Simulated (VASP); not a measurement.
Calculation: PBE GGA, VASP's PBE PAW potentials (set 64) (plane waves; VASP).

VASP ran on this input.

KPOINTS:
```
Regular mesh
0
G
5 5 5
0.5 0.5 0.5
```

POSCAR:
```
LiNbO3
1
    2.5518550000     1.4733140000     4.4928220000
   -2.5518550000     1.4733140000     4.4928220000
    0.0000000000    -2.9466280000     4.4928220000
Li Nb O
2 2 6
Direct
  0.2875000000   0.2875000000   0.2875000000
  0.7875000000   0.7875000000   0.7875000000
  0.0128000000   0.0128000000   0.0128000000
  0.5128000000   0.5128000000   0.5128000000
  0.7464300000   0.1409300000   0.3626300000
  0.3626300000   0.7464300000   0.1409300000
  0.1409300000   0.3626300000   0.7464300000
  0.8626300000   0.6409300000   0.2464300000
  0.2464300000   0.8626300000   0.6409300000
  0.6409300000   0.2464300000   0.8626300000
```

INCAR:
```
! general
SYSTEM  = LiNbO3
PREC    = Accurate
ENCUT   = 400
LREAL   = .False.
LASPH   = .True.

! electronic loop
EDIFF   = 1E-6
NELM    = 100
ALGO    = Normal
LMAXMIX = 4

! smearing
ISMEAR  = 1
SIGMA   = 0.05

! functional
GGA     = PE

! ions
ISIF    = 2

! output
LWAVE   = .False.
LCHARG  = .False.
```

POTCAR, in this order: Li_sv Nb_sv O (PBE.64 set). Program: vasp_std.

The resulting files:

File OUTCAR:
```
 ion  position               nearest neighbor table
   1  0.288  0.288  0.288-   9 2.05  10 2.05   8 2.05
   2  0.788  0.788  0.788-   6 2.05   5 2.05   7 2.05
   3  0.013  0.013  0.013-   7 1.86   5 1.86   6 1.86   8 2.03   9 2.03  10 2.03
   4  0.513  0.513  0.513-   8 1.86  10 1.86   9 1.86   7 2.03   6 2.03   5 2.03
   5  0.746  0.141  0.363-   3 1.86   4 2.03   2 2.05
   6  0.363  0.746  0.141-   3 1.86   4 2.03   2 2.05
   7  0.141  0.363  0.746-   3 1.86   4 2.03   2 2.05
   8  0.863  0.641  0.246-   4 1.86   3 2.03   1 2.05
   9  0.246  0.863  0.641-   4 1.86   3 2.03   1 2.05
  10  0.641  0.246  0.863-   4 1.86   3 2.03   1 2.05
  LATTYP: Found a trigonal (rhomboedric) cell.
 ALAT       =     5.3729012281
 COS(alpha) =     0.5488465643
 Subroutine PRICEL returns:
 Original cell was already a primitive cell.
 Subroutine GETGRP returns: Found  6 space group operations
The static configuration has the point symmetry C_3 .
 The point group associated with its full space group is C_3v.
The dynamic configuration has the point symmetry C_3 .
 Subroutine INISYM returns: Found  6 space group operations
 Subroutine IBZKPT returns following result:
 Found     19 irreducible k-points:

 Following reciprocal coordinates:
            Coordinates               Weight
  0.100000  0.100000  0.100000      2.000000
  0.300000  0.100000  0.100000      6.000000
  0.500000  0.100000  0.100000      6.000000
 -0.300000  0.100000  0.100000      6.000000
 -0.100000  0.100000  0.100000      6.000000
  0.300000  0.300000  0.100000      6.000000
  0.500000  0.300000  0.100000     12.000000
 -0.300000  0.300000  0.100000     12.000000
 -0.100000  0.300000  0.100000     12.000000
  0.500000  0.500000  0.100000      6.000000
 -0.300000  0.500000  0.100000     12.000000
 -0.100000  0.500000  0.100000      6.000000
 -0.300000 -0.300000  0.100000      6.000000
  0.300000  0.300000  0.300000      2.000000
  0.500000  0.300000  0.300000      6.000000
 -0.300000  0.300000  0.300000      6.000000
  0.500000  0.500000  0.300000      6.000000
 -0.300000  0.500000  0.300000      6.000000
  0.500000  0.500000  0.500000      1.000000
   k-points           NKPTS =     19   k-points in BZ     NKDIM =     19   number of bands    NBANDS=     40
   number of dos      NEDOS =    301   number of ions     NIONS =     10
   total plane-waves  NPLWV =  46656
   dimension x,y,z NGX =    36 NGY =   36 NGZ =   36
   dimension x,y,z NGXF=    72 NGYF=   72 NGZF=   72
   ions per type =               2   2   6
   PREC   = accura    normal or accurate (medium, high low for compatibility)
   ISTART =      0    job   : 0-new  1-cont  2-samecut
   ICHARG =      2    charge: 1-file 2-atom 10-const
   ISPIN  =      1    spin polarized calculation?
   LNONCOLLINEAR =      F non collinear calculations
   LSORBIT =      F    spin-orbit coupling
   INIWAV =      1    electr: 0-lowe 1-rand  2-diag
   ENCUT  =  400.0 eV  29.40 Ry    5.42 a.u.   8.76  8.76  8.76*2*pi/ulx,y,z
   NELM   =    100;   NELMIN=  2; NELMDL= -5     # of ELM steps
   EDIFF  = 0.1E-05   stopping-criterion for ELM
   LREAL  =      F    real-space projection
   NLSPLINE    = F    spline interpolate recip. space projectors
   LMAXMIX     =    4 max onsite mixed and CHGCAR
   VOSKOWN=      0    Vosko Wilk Nusair interpolation
   EDIFFG = 0.1E-04   stopping-criterion for IOM
   NSW    =      0    number of steps for IOM
   NBLOCK =      1;   KBLOCK =      1    inner block; outer block
   IBRION =     -1    ionic relax: 0-MD 1-quasi-New 2-CG
   NFREE  =      0    steps in history (QN), initial steepest desc. (CG)
   ISIF   =      2    stress and relaxation
   ISYM   =      2    0-nonsym 1-usesym 2-fastsym
   TEIN   =    0.0    initial temperature
   TEBEG  =    0.0;   TEEND  =   0.0 temperature during run
   SMASS  =  -3.00    Nose mass-parameter (am)
...
```

OSZICAR:
```
       N       E                     dE             d eps       ncg     rms          rms(c)
DAV:   1     0.635785049191E+03    0.63579E+03   -0.32857E+04  1520   0.150E+03
DAV:   2    -0.417355112051E+02   -0.67752E+03   -0.66276E+03  2048   0.530E+02
DAV:   3    -0.914455212152E+02   -0.49710E+02   -0.49487E+02  2200   0.132E+02
DAV:   4    -0.961649442373E+02   -0.47194E+01   -0.47151E+01  2712   0.373E+01
DAV:   5    -0.964028831699E+02   -0.23794E+00   -0.23792E+00  2296   0.573E+00    0.293E+01
DAV:   6    -0.792027871236E+02    0.17200E+02   -0.85964E+01  2080   0.576E+01    0.109E+01
DAV:   7    -0.794930004991E+02   -0.29021E+00   -0.73194E+00  2624   0.144E+01    0.555E+00
DAV:   8    -0.795170368453E+02   -0.24036E-01   -0.34113E-01  1960   0.359E+00    0.220E+00
DAV:   9    -0.795378883605E+02   -0.20852E-01   -0.76979E-02  2488   0.191E+00    0.451E-01
DAV:  10    -0.795391266065E+02   -0.12382E-02   -0.12487E-02  2048   0.815E-01    0.125E-01
DAV:  11    -0.795390561658E+02    0.70441E-04   -0.14066E-03  2144   0.301E-01    0.580E-02
DAV:  12    -0.795391154054E+02   -0.59240E-04   -0.17994E-04  2080   0.881E-02    0.120E-02
DAV:  13    -0.795391212867E+02   -0.58814E-05   -0.20200E-05  2232   0.276E-02    0.848E-03
DAV:  14    -0.795391210228E+02    0.26396E-06   -0.20338E-06  1320   0.102E-02
   1 F= -.79539121E+02 E0= -.79539543E+02  d E =0.126530E-02
```

OUTCAR:
```
------------------------ aborting loop because EDIFF is reached ----------------------------------------
  FORCE on cell =-STRESS in cart. coord.  units (eV):
  Direction    XX          YY          ZZ          XY          YZ          ZX
  --------------------------------------------------------------------------------------
  Total        9.5858447      9.5858425      8.7882667      0.0000000      0.0000000      0.0000000
  in kB      151.5371793    151.5371440    138.9287210      0.0000000      0.0000000      0.0000000
  external PRESSURE =     147.3343481 kB  Pullay stress =       0.0000000 kB
  volume of cell :      101.35
      direct lattice vectors                 reciprocal lattice vectors
     2.551855000  1.473314000  4.492822000     0.195935898  0.113123656  0.074192419
    -2.551855000  1.473314000  4.492822000    -0.195935898  0.113123656  0.074192419
     0.000000000 -2.946628000  4.492822000     0.000000000 -0.226247313  0.074192419
 POSITION                                       TOTAL-FORCE (eV/Angst)
 -----------------------------------------------------------------------------------
      0.00000      0.00000      3.87506        -0.000000      0.000000      0.100184
      0.00000      0.00000     10.61429        -0.000000      0.000000      0.100184
      0.00000      0.00000      0.17252        -0.000000      0.000000     -0.296205
      0.00000      0.00000      6.91176        -0.000000      0.000000     -0.296205
      1.54515      0.23882      5.61598        -0.187608     -1.263376      0.065340
     -0.97940      1.21873      5.61598         1.187920      0.469215      0.065340
     -0.56575     -1.45755      5.61598        -1.000312      0.794161      0.065340
      0.56575      1.48908      7.86239         1.000312      0.794161      0.065340
     -1.57245     -0.25459      7.86239        -1.187920      0.469215      0.065340
      1.00671     -1.23449      7.86239         0.187608     -1.263376      0.065340
 -----------------------------------------------------------------------------------
    total drift:                               -0.000000      0.000005     -0.000491
  FREE ENERGIE OF THE ION-ELECTRON SYSTEM (eV)
  ---------------------------------------------------
  free  energy   TOTEN  =       -79.5391210228 eV

  energy  without entropy=      -79.5403863231  energy(sigma->0) =      -79.53954279
```
(Selected blocks of OUTCAR.)

### OUTCAR
```
 val. band max:        4.0963662884   @ k =   0.1000   0.1000   0.1000

 cond. band min:       7.5649574561   @ k =   0.1000   0.1000   0.1000


 Fermi energy:         4.1118571995

 k-point     1 :       0.1000    0.1000    0.1000
  band No.  band energies     occupation
      1     -49.8127      2.00000
      2     -49.7923      2.00000
      3     -38.9206      2.00000
      4     -38.9182      2.00000
      5     -26.2551      2.00000
      6     -26.2551      2.00000
      7     -26.2011      2.00000
      8     -26.0400      2.00000
      9     -26.0400      2.00000
     10     -25.9553      2.00000
     11     -13.0775      2.00000
     12     -12.5071      2.00000
     13     -12.5071      2.00000
     14     -11.2097      2.00000
     15     -11.0863      2.00000
     16     -11.0863      2.00000
     17      -0.8548      2.00000
     18      -0.8548      2.00000
     19      -0.5525      2.00000
     20      -0.5002      2.00000
     21      -0.5002      2.00000
     22       0.6447      2.00000
     23       1.9255      2.00000
     24       1.9255      2.00000
     25       2.0973      2.00000
     26       2.8833      2.00000
     27       3.1498      2.00000
     28       3.1498      2.00000
     29       3.3311      2.00000
     30       3.5336      2.00000
     31       3.5336      2.00000
     32       3.7520      2.00000
     33       4.0964      1.49753
     34       4.0964      1.49752
     35       7.5650      0.00000
     36       7.5650      0.00000
     37       7.8848      0.00000
     38       9.7976      0.00000
     39       9.7976      0.00000
     40      10.2668      0.00000

 k-point     2 :       0.3000    0.1000    0.1000
  band No.  band energies     occupation
      1     -49.8101      2.00000
      2     -49.7949      2.00000
      3     -38.9203      2.00000
      4     -38.9186      2.00000
      5     -26.2528      2.00000
      6     -26.2136      2.00000
      7     -26.1640      2.00000
      8     -26.0853      2.00000
...
```

At this cut-off the stress carries a Pulay error, which pulls relaxed volumes low.

The structure is LiNbO3's ferroelectric R3c phase, compressed on purpose: the starting lattice was scaled by 0.97, which cuts the volume by 8.7 %. Neither cell nor ions were relaxed. The partial occupations at the valence band's top are an artefact of Methfessel-Paxton smearing (ISMEAR = 1), which doesn't suit insulators; the crystal has a gap.
